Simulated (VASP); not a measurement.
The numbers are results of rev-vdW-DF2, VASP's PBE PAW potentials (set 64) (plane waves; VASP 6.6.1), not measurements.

VASP ran on this input.

INCAR:
```
! general
SYSTEM  =MoSe2
PREC    =Accurate
ENCUT   =520
LREAL   =.False.   ! projection in real space or not
LASPH   =.True.   ! aspherical one-centre terms

! electronic loop
EDIFF   =1E-6   ! SCF stop (eV)
NELM    =100   ! most electronic steps
ALGO    =Normal   ! blocked Davidson
LMAXMIX =4

! smearing
ISMEAR  =0
SIGMA   =0.05   ! width (eV)

! functional
GGA     =MK
LUSE_VDW=.True.
AGGAC   =0.0
PARAM1  =0.1234568
PARAM2  =0.7114
ZAB_VDW =-1.8867

! ions
IBRION  =2
NSW     =60   ! most ionic steps
ISIF    =3   ! ions, shape and volume
EDIFFG  =-0.02   ! ionic stop

! output
LWAVE   =.False.
LCHARG  =.False.
```

### POSCAR
```
MoSe2
1.0
  1.6356786007  -2.8330788556   0.0000000000
  1.6356786007   2.8330788556   0.0000000000
  0.0000000000   0.0000000000  12.9449809166
Mo Se
2 4
direct
  0.3333330000   0.6666670000   0.2500000000
  0.6666670000   0.3333330000   0.7500000000
  0.3333330000   0.6666670000   0.8788046313
  0.6666670000   0.3333330000   0.3788046313
  0.6666670000   0.3333330000   0.1211953687
  0.3333330000   0.6666670000   0.6211953687
```

File KPOINTS:
```
K-points
0
G
  7 7 2
```

POTCAR, in this order: Mo_sv Se (PBE.64 set). Program: vasp_std.

The resulting files:

File OUTCAR:
```
 ion  position               nearest neighbor table
   1  0.333  0.667  0.250-   4 2.52   5 2.52   4 2.52   5 2.52   4 2.52   5 2.52
   2  0.667  0.333  0.750-   3 2.52   6 2.52   3 2.52   6 2.52   3 2.52   6 2.52
   3  0.333  0.667  0.879-   2 2.52   2 2.52   2 2.52
   4  0.667  0.333  0.379-   1 2.52   1 2.52   1 2.52
   5  0.667  0.333  0.121-   1 2.52   1 2.52   1 2.52
   6  0.333  0.667  0.621-   2 2.52   2 2.52   2 2.52
  LATTYP: Found a hexagonal cell.
 ALAT       =     3.2713575602
 C/A-ratio  =     3.9570669602
 Subroutine PRICEL returns:
 Original cell was already a primitive cell.
 Subroutine GETGRP returns: Found 24 space group operations
The static configuration has the point symmetry D_3d.
 The point group associated with its full space group is D_6h.
The dynamic configuration has the point symmetry D_3d.
 Subroutine INISYM returns: Found 24 space group operations
 Subroutine IBZKPT returns following result:
 Found     16 irreducible k-points:

 Following reciprocal coordinates:
            Coordinates               Weight
  0.000000  0.000000  0.000000      1.000000
  0.142857 -0.000000  0.000000      6.000000
  0.285714  0.000000  0.000000      6.000000
  0.428571  0.000000  0.000000      6.000000
  0.142857  0.142857  0.000000      6.000000
  0.285714  0.142857  0.000000     12.000000
  0.428571  0.142857  0.000000      6.000000
  0.285714  0.285714  0.000000      6.000000
  0.000000  0.000000  0.500000      1.000000
  0.142857 -0.000000  0.500000      6.000000
  0.285714  0.000000  0.500000      6.000000
  0.428571  0.000000  0.500000      6.000000
  0.142857  0.142857  0.500000      6.000000
  0.285714  0.142857  0.500000     12.000000
  0.428571  0.142857  0.500000      6.000000
  0.285714  0.285714  0.500000      6.000000
   k-points           NKPTS =     16   k-points in BZ     NKDIM =     16   number of bands    NBANDS=     31
   number of dos      NEDOS =    301   number of ions     NIONS =      6
   total plane-waves  NPLWV =  55296
   dimension x,y,z NGX =    24 NGY =   24 NGZ =   96
   dimension x,y,z NGXF=    48 NGYF=   48 NGZF=  192
   ions per type =               2   4
   PREC   = accura    normal or accurate (medium, high low for compatibility)
   ISTART =      0    job   : 0-new  1-cont  2-samecut
   ICHARG =      2    charge: 1-file 2-atom 10-const
   ISPIN  =      1    spin polarized calculation?
   LNONCOLLINEAR =      F non collinear calculations
   LSORBIT =      F    spin-orbit coupling
   INIWAV =      1    electr: 0-lowe 1-rand  2-diag
   ENCUT  =  520.0 eV  38.22 Ry    6.18 a.u.   6.08  6.08 24.07*2*pi/ulx,y,z
   NELM   =    100;   NELMIN=  2; NELMDL= -5     # of ELM steps
   EDIFF  = 0.1E-05   stopping-criterion for ELM
   LREAL  =      F    real-space projection
   NLSPLINE    = F    spline interpolate recip. space projectors
   LMAXMIX     =    4 max onsite mixed and CHGCAR
   VOSKOWN=      0    Vosko Wilk Nusair interpolation
   EDIFFG = -.2E-01   stopping-criterion for IOM
   NSW    =     60    number of steps for IOM
   NBLOCK =      1;   KBLOCK =     60    inner block; outer block
   IBRION =      2    ionic relax: 0-MD 1-quasi-New 2-CG
   NFREE  =      1    steps in history (QN), initial steepest desc. (CG)
   ISIF   =      3    stress and relaxation
   ISYM   =      2    0-nonsym 1-usesym 2-fastsym
   TEIN   =    0.0    initial temperature
   TEBEG  =    0.0;   TEEND  =   0.0 temperature during run
   SMASS  =  -3.00    Nose mass-parameter (am)
   PSTRESS=    0.0 pullay stress
   NELECT =      52.0000    total number of electrons
   EFERMI =   0.00;   METHOD = LEGACY
   ISMEAR =     0;   SIGMA  =   0.05  broadening in eV -4-tet -1-fermi 0-gaus
   IALGO  =     38    algorithm
   LDIAG  =      T    sub-space diagonalisation (order eigenvalues)
   IMIX   =      4    mixing-type and parameters
...
```

OSZICAR:
```
       N       E                     dE             d eps       ncg     rms          rms(c)
DAV:   1     0.458942007340E+03    0.45894E+03   -0.28924E+04  1112   0.157E+03
DAV:   2    -0.601076799331E+01   -0.46495E+03   -0.45482E+03  1227   0.387E+02
DAV:   3    -0.306954383184E+02   -0.24685E+02   -0.24490E+02  1259   0.767E+01
DAV:   4    -0.312534460794E+02   -0.55801E+00   -0.55639E+00  1236   0.108E+01
DAV:   5    -0.312655408161E+02   -0.12095E-01   -0.12089E-01  1237   0.147E+00    0.258E+01
DAV:   6    -0.300320416930E+02    0.12335E+01   -0.16110E+01  1059   0.205E+01    0.755E+00
DAV:   7    -0.296793302976E+02    0.35271E+00   -0.10357E+01  1084   0.147E+01    0.705E+00
DAV:   8    -0.293099841597E+02    0.36935E+00   -0.15623E+00  1228   0.643E+00    0.177E+00
DAV:   9    -0.293139247104E+02   -0.39406E-02   -0.16386E-01  1326   0.189E+00    0.928E-01
DAV:  10    -0.293090335834E+02    0.48911E-02   -0.33589E-02  1213   0.103E+00    0.116E-01
DAV:  11    -0.293091922083E+02   -0.15862E-03   -0.10662E-03  1218   0.180E-01    0.547E-02
DAV:  12    -0.293091625249E+02    0.29683E-04   -0.23156E-04  1259   0.840E-02    0.120E-02
DAV:  13    -0.293091668366E+02   -0.43117E-05   -0.30116E-05  1174   0.307E-02    0.114E-02
DAV:  14    -0.293091663759E+02    0.46072E-06   -0.45997E-06  1039   0.127E-02
   1 F= -.29309166E+02 E0= -.29309166E+02  d E =-.293092E+02
       N       E                     dE             d eps       ncg     rms          rms(c)
DAV:   1    -0.312493737321E+02   -0.19402E+01   -0.46093E+01  1006   0.529E+01    0.116E+01
DAV:   2    -0.302782367819E+02    0.97114E+00   -0.21394E+01  1139   0.256E+01    0.537E+00
DAV:   3    -0.293035685537E+02    0.97467E+00   -0.59923E+00  1110   0.999E+00    0.249E+00
DAV:   4    -0.292467339612E+02    0.56835E-01   -0.41979E-01   992   0.371E+00    0.728E-01
DAV:   5    -0.292416566764E+02    0.50773E-02   -0.83856E-02  1123   0.143E+00    0.428E-01
DAV:   6    -0.292415303834E+02    0.12629E-03   -0.69735E-03  1202   0.454E-01    0.185E-01
DAV:   7    -0.292416735517E+02   -0.14317E-03   -0.95188E-04  1126   0.160E-01    0.596E-02
DAV:   8    -0.292416549008E+02    0.18651E-04   -0.18673E-04  1290   0.541E-02    0.247E-02
DAV:   9    -0.292416567696E+02   -0.18687E-05   -0.16538E-05  1159   0.175E-02    0.595E-03
DAV:  10    -0.292416561631E+02    0.60653E-06   -0.25288E-06   913   0.771E-03
   2 F= -.29241656E+02 E0= -.29241656E+02  d E =0.675102E-01
       N       E                     dE             d eps       ncg     rms          rms(c)
DAV:   1    -0.301194389419E+02   -0.87778E+00   -0.19002E+01  1006   0.336E+01    0.920E+00
DAV:   2    -0.295551370045E+02    0.56430E+00   -0.50541E+00  1110   0.136E+01    0.263E+00
DAV:   3    -0.293826525646E+02    0.17248E+00   -0.16849E+00  1100   0.524E+00    0.151E+00
DAV:   4    -0.293388646515E+02    0.43788E-01   -0.23747E-01  1094   0.283E+00    0.526E-01
DAV:   5    -0.293392121673E+02   -0.34752E-03   -0.29018E-02  1246   0.954E-01    0.631E-01
DAV:   6    -0.293386407227E+02    0.57144E-03   -0.88464E-03  1160   0.432E-01    0.983E-02
DAV:   7    -0.293385714354E+02    0.69287E-04   -0.16888E-03  1224   0.237E-01    0.394E-02
DAV:   8    -0.293385452198E+02    0.26216E-04   -0.78836E-05  1264   0.461E-02    0.307E-02
DAV:   9    -0.293385422376E+02    0.29822E-05   -0.21328E-05  1246   0.245E-02    0.315E-03
DAV:  10    -0.293385419826E+02    0.25498E-06   -0.48713E-07   748   0.404E-03
   3 F= -.29338542E+02 E0= -.29338542E+02  d E =-.293756E-01
       N       E                     dE             d eps       ncg     rms          rms(c)
DAV:   1    -0.293386394896E+02   -0.97252E-04   -0.22564E-03  1020   0.369E-01    0.977E-02
DAV:   2    -0.293385759063E+02    0.63583E-04   -0.72299E-04  1139   0.159E-01    0.310E-02
DAV:   3    -0.293385498623E+02    0.26044E-04   -0.23930E-04  1144   0.632E-02    0.174E-02
DAV:   4    -0.293385450082E+02    0.48541E-05   -0.27811E-05  1128   0.311E-02    0.427E-03
DAV:   5    -0.293385454349E+02   -0.42664E-06   -0.32532E-06   897   0.964E-03
   4 F= -.29338545E+02 E0= -.29338545E+02  d E =-.293791E-01
       N       E                     dE             d eps       ncg     rms          rms(c)
DAV:   1    -0.293497762881E+02   -0.11231E-01   -0.36594E-01   992   0.426E+00    0.652E-01
DAV:   2    -0.293420839438E+02    0.76923E-02   -0.20818E-02  1041   0.891E-01    0.230E-01
DAV:   3    -0.293405616666E+02    0.15223E-02   -0.42496E-03  1156   0.354E-01    0.126E-01
DAV:   4    -0.293404879585E+02    0.73708E-04   -0.75173E-04  1203   0.147E-01    0.792E-02
DAV:   5    -0.293404422365E+02    0.45722E-04   -0.24591E-04  1220   0.701E-02    0.218E-02
DAV:   6    -0.293404395264E+02    0.27101E-05   -0.28648E-05  1165   0.301E-02    0.594E-03
DAV:   7    -0.293404393903E+02    0.13606E-06   -0.23842E-06   882   0.700E-03
   5 F= -.29340439E+02 E0= -.29340439E+02  d E =-.189396E-02
```

OUTCAR:
```
------------------------ aborting loop because EDIFF is reached ----------------------------------------
  FORCE on cell =-STRESS in cart. coord.  units (eV):
  Direction    XX          YY          ZZ          XY          YZ          ZX
  --------------------------------------------------------------------------------------
  Total        0.0446501      0.0446501      0.0081883      0.0000000     -0.0000000      0.0000000
  in kB        0.5824742      0.5824744      0.1068188      0.0000000     -0.0000000      0.0000000
  external PRESSURE =       0.4239225 kB  Pullay stress =       0.0000000 kB
  volume of cell :      122.82
      direct lattice vectors                 reciprocal lattice vectors
     1.651221294 -2.859999602  0.000000000     0.302806172 -0.174825199 -0.000000000
     1.651221294  2.859999602 -0.000000000     0.302806172  0.174825199  0.000000000
    -0.000000000 -0.000000000 13.003349266     0.000000000  0.000000000  0.076903264
  FREE ENERGIE OF THE ION-ELECTRON SYSTEM (eV)
  ---------------------------------------------------
  free  energy   TOTEN  =       -29.3404393903 eV

  energy  without entropy=      -29.3404393903  energy(sigma->0) =      -29.34043939

 reached required accuracy - stopping structural energy minimisation
```
(Selected blocks of OUTCAR.)

**CONTCAR**
```
MoSe2
   1.00000000000000
     1.6512212943174416   -2.8599996024851237    0.0000000000000000
     1.6512212943174416    2.8599996024851237   -0.0000000000000000
    -0.0000000000000000   -0.0000000000000000   13.0033492660832373
  Mo              Se
     2     4
Direct
     0.3333330000000032    0.6666669999999968    0.2500000000000000
     0.6666669999999968    0.3333330000000032    0.7500000000000000
     0.3333330000000032    0.6666669999999968    0.8790436877818700
     0.6666669999999968    0.3333330000000032    0.3790436877818701
     0.6666669999999968    0.3333330000000032    0.1209563122181299
     0.3333330000000032    0.6666669999999968    0.6209563122181300
```

File OUTCAR:
```
 val. band max:        6.1480702134   @ k =   0.0000   0.0000   0.0000

 cond. band min:       7.1175427036   @ k =   0.1429   0.1429   0.0000


 Fermi energy:         6.3960419627

 k-point     1 :       0.0000    0.0000    0.0000
  band No.  band energies     occupation
      1     -54.9901      2.00000
      2     -54.9901      2.00000
      3     -29.1654      2.00000
      4     -29.1654      2.00000
      5     -28.9855      2.00000
      6     -28.9855      2.00000
      7     -28.9855      2.00000
      8     -28.9855      2.00000
      9      -8.5708      2.00000
     10      -8.2809      2.00000
     11      -7.6683      2.00000
     12      -7.2404      2.00000
     13      -0.1908      2.00000
     14       0.9449      2.00000
     15       2.8003      2.00000
     16       3.6974      2.00000
     17       3.6974      2.00000
     18       3.7136      2.00000
     19       3.7136      2.00000
     20       4.6635      2.00000
     21       4.6635      2.00000
     22       4.7109      2.00000
     23       4.7109      2.00000
     24       5.0774      2.00000
     25       5.3753      2.00000
     26       6.1481      2.00000
     27       8.6094      0.00000
     28       8.6095      0.00000
     29       8.6786      0.00000
     30       8.6786      0.00000
     31       8.7567      0.00000

 k-point     2 :       0.1429   -0.0000    0.0000
  band No.  band energies     occupation
      1     -54.9858      2.00000
      2     -54.9858      2.00000
      3     -29.1555      2.00000
      4     -29.1555      2.00000
      5     -29.0337      2.00000
      6     -29.0337      2.00000
      7     -28.9966      2.00000
      8     -28.9966      2.00000
      9      -8.2971      2.00000
     10      -8.0147      2.00000
     11      -7.5024      2.00000
     12      -7.1057      2.00000
     13       0.1428      2.00000
     14       1.2673      2.00000
     15       2.5053      2.00000
     16       3.0181      2.00000
     17       3.0750      2.00000
...
```

Energy and stress use the plane-wave basis of the starting cell.

The compound is MoSe2 in the 2H layered structure. This run relaxes it. Symmetry was kept, so distortions that lower it aren't found. The start is the result of an earlier pass.
